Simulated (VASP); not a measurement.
Computed with PBEsol GGA, VASP's PBE PAW potentials (set 64) (plane waves; VASP).

A VASP calculation is set up with these files.

INCAR:
```
# general
SYSTEM  = HfS2
PREC    = Accurate
ENCUT   = 480   # plane-wave cut-off (eV)
LREAL   = .FALSE.   # projection in real space or not
LASPH   = .TRUE.

# electronic loop
EDIFF   = 1E-6   # SCF stop (eV)
NELM    = 100   # most electronic steps
ALGO    = Normal
LMAXMIX = 6   # l cut-off of mixed one-centre charges

# smearing
ISMEAR  = 0   # Gaussian
SIGMA   = 0.05

# functional
GGA     = PS

# ions
IBRION  = 2   # conjugate gradients
NSW     = 60   # most ionic steps
ISIF    = 3
EDIFFG  = -0.02   # ionic stop

# output
LWAVE   = .FALSE.
LCHARG  = .FALSE.
```

### POSCAR
```
HfS2
1
    3.5967619161    -0.0000000000    -0.0000000000
   -1.7983809580     3.1148869809     0.0000000000
    0.0000000000    -0.0000000000     5.8049546292
Hf S
1 2
Direct
  0.0000000000   0.0000000000   0.0000000000
  0.3333330000   0.6666670000   0.2485035111
  0.6666670000   0.3333330000   0.7514964889
```

File KPOINTS:
```
Automatic mesh
0
Gamma
 7 7 4
```

POTCAR, in this order: Hf_pv S (PBE.64 set). Program: vasp_std.

What VASP printed:

### OSZICAR
```
...
DAV:   4    -0.256844877376E+02   -0.57799E-01   -0.57785E-01  1101   0.619E+00
DAV:   5    -0.256856825563E+02   -0.11948E-02   -0.11947E-02  1204   0.815E-01    0.524E+01
DAV:   6    -0.241803167564E+02    0.15054E+01   -0.48844E+00  1001   0.112E+01    0.381E+01
DAV:   7    -0.241171755544E+02    0.63141E-01   -0.16713E+00  1134   0.819E+00    0.328E+00
DAV:   8    -0.240608122134E+02    0.56363E-01   -0.26092E-01  1001   0.333E+00    0.193E+00
DAV:   9    -0.240577446418E+02    0.30676E-02   -0.32524E-02  1191   0.114E+00    0.830E-01
DAV:  10    -0.240577606758E+02   -0.16034E-04   -0.27805E-03  1120   0.318E-01    0.328E-01
DAV:  11    -0.240578328802E+02   -0.72204E-04   -0.61605E-04  1120   0.149E-01    0.414E-01
DAV:  12    -0.240577770382E+02    0.55842E-04   -0.21615E-04  1043   0.830E-02    0.609E-02
DAV:  13    -0.240577780371E+02   -0.99883E-06   -0.10423E-05  1228   0.239E-02    0.435E-03
DAV:  14    -0.240577781417E+02   -0.10461E-06   -0.44515E-07   805   0.482E-03
   1 F= -.24057778E+02 E0= -.24057778E+02  d E =-.240578E+02
       N       E                     dE             d eps       ncg     rms          rms(c)
DAV:   1    -0.240604373117E+02   -0.26593E-02   -0.10300E-01   868   0.229E+00    0.727E-01
DAV:   2    -0.240587763583E+02    0.16610E-02   -0.69738E-03  1078   0.544E-01    0.185E-01
DAV:   3    -0.240584868510E+02    0.28951E-03   -0.55918E-04  1064   0.157E-01    0.752E-02
DAV:   4    -0.240584208028E+02    0.66048E-04   -0.19622E-04  1099   0.983E-02    0.735E-02
DAV:   5    -0.240584187993E+02    0.20035E-05   -0.95534E-06  1141   0.232E-02    0.605E-02
DAV:   6    -0.240584188170E+02   -0.17693E-07   -0.43627E-06  1043   0.120E-02
   2 F= -.24058419E+02 E0= -.24058419E+02  d E =-.640675E-03
       N       E                     dE             d eps       ncg     rms          rms(c)
DAV:   1    -0.240584528752E+02   -0.34076E-04   -0.14634E-03   896   0.274E-01    0.802E-02
DAV:   2    -0.240584295810E+02    0.23294E-04   -0.97547E-05  1092   0.647E-02    0.190E-02
DAV:   3    -0.240584256818E+02    0.38992E-05   -0.75181E-06  1092   0.183E-02    0.893E-03
DAV:   4    -0.240584249293E+02    0.75247E-06   -0.27587E-06   894   0.121E-02
   3 F= -.24058425E+02 E0= -.24058425E+02  d E =-.646788E-03
       N       E                     dE             d eps       ncg     rms          rms(c)
DAV:   1    -0.240604174130E+02   -0.19917E-02   -0.72776E-02   847   0.191E+00    0.319E-01
DAV:   2    -0.240591474951E+02    0.12699E-02   -0.34589E-03  1029   0.423E-01    0.144E-01
DAV:   3    -0.240588865974E+02    0.26090E-03   -0.59607E-04  1113   0.146E-01    0.705E-02
DAV:   4    -0.240588223382E+02    0.64259E-04   -0.10805E-04  1155   0.663E-02    0.527E-02
DAV:   5    -0.240588142506E+02    0.80876E-05   -0.13682E-05  1101   0.249E-02    0.353E-02
DAV:   6    -0.240588129930E+02    0.12577E-05   -0.25586E-06   917   0.112E-02    0.741E-03
DAV:   7    -0.240588129413E+02    0.51678E-07   -0.41424E-07   567   0.435E-03
   4 F= -.24058813E+02 E0= -.24058813E+02  d E =-.388012E-03
       N       E                     dE             d eps       ncg     rms          rms(c)
DAV:   1    -0.240589167285E+02   -0.10374E-03   -0.40245E-03   854   0.449E-01    0.748E-02
DAV:   2    -0.240588471614E+02    0.69567E-04   -0.19147E-04  1036   0.994E-02    0.340E-02
DAV:   3    -0.240588330910E+02    0.14070E-04   -0.32843E-05  1120   0.343E-02    0.167E-02
DAV:   4    -0.240588295265E+02    0.35645E-05   -0.58423E-06  1057   0.154E-02    0.123E-02
DAV:   5    -0.240588288408E+02    0.68571E-06   -0.65865E-07   539   0.587E-03
   5 F= -.24058829E+02 E0= -.24058829E+02  d E =-.403911E-03
       N       E                     dE             d eps       ncg     rms          rms(c)
DAV:   1    -0.240591336726E+02   -0.30415E-03   -0.13336E-02   854   0.711E-01    0.110E-01
DAV:   2    -0.240590466805E+02    0.86992E-04   -0.66521E-04   875   0.191E-01    0.717E-02
DAV:   3    -0.240590181626E+02    0.28518E-04   -0.38158E-05  1064   0.436E-02    0.364E-02
DAV:   4    -0.240590031746E+02    0.14988E-04   -0.33679E-05  1050   0.376E-02    0.125E-02
DAV:   5    -0.240590020280E+02    0.11466E-05   -0.19503E-06   897   0.112E-02    0.103E-02
DAV:   6    -0.240590015139E+02    0.51409E-06   -0.61489E-07   525   0.631E-03
   6 F= -.24059002E+02 E0= -.24059002E+02  d E =-.172673E-03
       N       E                     dE             d eps       ncg     rms          rms(c)
DAV:   1    -0.240606129018E+02   -0.16109E-02   -0.11987E-01   840   0.213E+00    0.333E-01
DAV:   2    -0.240598226434E+02    0.79026E-03   -0.60089E-03   861   0.576E-01    0.221E-01
DAV:   3    -0.240595653337E+02    0.25731E-03   -0.33944E-04  1050   0.130E-01    0.113E-01
DAV:   4    -0.240594277024E+02    0.13763E-03   -0.31174E-04  1029   0.114E-01    0.364E-02
DAV:   5    -0.240594207842E+02    0.69182E-05   -0.20402E-05  1260   0.341E-02    0.332E-02
DAV:   6    -0.240594190471E+02    0.17371E-05   -0.30546E-06   972   0.121E-02    0.103E-02
DAV:   7    -0.240594187183E+02    0.32885E-06   -0.39357E-07   504   0.465E-03
   7 F= -.24059419E+02 E0= -.24059419E+02  d E =-.589878E-03
       N       E                     dE             d eps       ncg     rms          rms(c)
DAV:   1    -0.240645485497E+02   -0.51295E-02   -0.47796E-01   840   0.426E+00    0.673E-01
DAV:   2    -0.240614320676E+02    0.31165E-02   -0.23916E-02   847   0.115E+00    0.443E-01
DAV:   3    -0.240604077025E+02    0.10244E-02   -0.13278E-03  1050   0.258E-01    0.232E-01
DAV:   4    -0.240598482543E+02    0.55945E-03   -0.12785E-03  1036   0.230E-01    0.720E-02
DAV:   5    -0.240598243568E+02    0.23898E-04   -0.82820E-05  1251   0.689E-02    0.652E-02
DAV:   6    -0.240598208090E+02    0.35478E-05   -0.12676E-05  1030   0.246E-02    0.222E-02
DAV:   7    -0.240598200377E+02    0.77128E-06   -0.16184E-06   686   0.927E-03
   8 F= -.24059820E+02 E0= -.24059820E+02  d E =-.991197E-03
       N       E                     dE             d eps       ncg     rms          rms(c)
DAV:   1    -0.240601760950E+02   -0.35529E-03   -0.54146E-02   840   0.147E+00    0.446E-01
DAV:   2    -0.240599391883E+02    0.23691E-03   -0.32741E-03   959   0.388E-01    0.178E-01
DAV:   3    -0.240598785662E+02    0.60622E-04   -0.18758E-04  1088   0.877E-02    0.532E-02
DAV:   4    -0.240598691841E+02    0.93821E-05   -0.48797E-05  1082   0.455E-02    0.360E-02
DAV:   5    -0.240598685791E+02    0.60493E-06   -0.43251E-06  1085   0.140E-02
   9 F= -.24059869E+02 E0= -.24059869E+02  d E =-.485414E-04
       N       E                     dE             d eps       ncg     rms          rms(c)
DAV:   1    -0.240599614700E+02   -0.92286E-04   -0.88207E-03   840   0.592E-01    0.179E-01
DAV:   2    -0.240599232577E+02    0.38212E-04   -0.52830E-04   952   0.156E-01    0.730E-02
DAV:   3    -0.240599125772E+02    0.10681E-04   -0.30825E-05  1059   0.353E-02    0.216E-02
DAV:   4    -0.240599103244E+02    0.22528E-05   -0.80135E-06  1072   0.184E-02    0.145E-02
DAV:   5    -0.240599099705E+02    0.35393E-06   -0.64433E-07   469   0.568E-03
  10 F= -.24059910E+02 E0= -.24059910E+02  d E =-.899328E-04
       N       E                     dE             d eps       ncg     rms          rms(c)
DAV:   1    -0.240601709308E+02   -0.26061E-03   -0.13473E-02   840   0.778E-01    0.920E-02
DAV:   2    -0.240599987538E+02    0.17218E-03   -0.71912E-04  1001   0.190E-01    0.678E-02
DAV:   3    -0.240599699608E+02    0.28793E-04   -0.70161E-05  1142   0.496E-02    0.292E-02
DAV:   4    -0.240599604467E+02    0.95141E-05   -0.13223E-05  1106   0.214E-02    0.138E-02
DAV:   5    -0.240599579364E+02    0.25103E-05   -0.48545E-06  1022   0.138E-02    0.736E-03
DAV:   6    -0.240599576772E+02    0.25922E-06   -0.44368E-07   476   0.499E-03
  11 F= -.24059958E+02 E0= -.24059958E+02  d E =-.477067E-04
```

File OUTCAR:
```
------------------------ aborting loop because EDIFF is reached ----------------------------------------
  FORCE on cell =-STRESS in cart. coord.  units (eV):
  Direction    XX          YY          ZZ          XY          YZ          ZX
  --------------------------------------------------------------------------------------
  Total        0.0155150      0.0155150      0.0349614      0.0000000     -0.0000000     -0.0000000
  in kB        0.3773362      0.3773362      0.8502858      0.0000000     -0.0000000     -0.0000000
  external PRESSURE =       0.5349861 kB  Pullay stress =       0.0000000 kB
  volume of cell :       65.88
      direct lattice vectors                 reciprocal lattice vectors
     3.588556452 -0.000000000  0.000000000     0.278663583  0.160886506 -0.000000000
    -1.794278226  3.107780842  0.000000000     0.000000000  0.321773011 -0.000000000
     0.000000000  0.000000000  5.906957376    -0.000000000 -0.000000000  0.169291894
  FREE ENERGIE OF THE ION-ELECTRON SYSTEM (eV)
  ---------------------------------------------------
  free  energy   TOTEN  =       -24.0599576772 eV

  energy  without entropy=      -24.0599576772  energy(sigma->0) =      -24.05995768

 reached required accuracy - stopping structural energy minimisation
```
(Selected blocks of OUTCAR.)

File CONTCAR:
```
HfS2
   1.00000000000000
     3.5885564518448119   -0.0000000000001342    0.0000000000000000
    -1.7942782258726364    3.1077808418608117    0.0000000000000000
     0.0000000000000001    0.0000000000000000    5.9069573760109497
  Hf              S
     1     2
Direct
     0.0000000000000000    0.0000000000000000    0.0000000000000000
     0.3333330000000032    0.6666669999999968    0.2447796453290541
     0.6666669999999968    0.3333330000000032    0.7552203546709458
```

Without a dispersion term in the relaxation, distances and binding between the weakly bound layers, chains or molecules are unreliable, and so is what depends on them.

The compound is HfS2 in the 1T layered structure. This run relaxes it. Symmetry was kept, so distortions that lower it aren't found. The start is the result of an earlier pass.
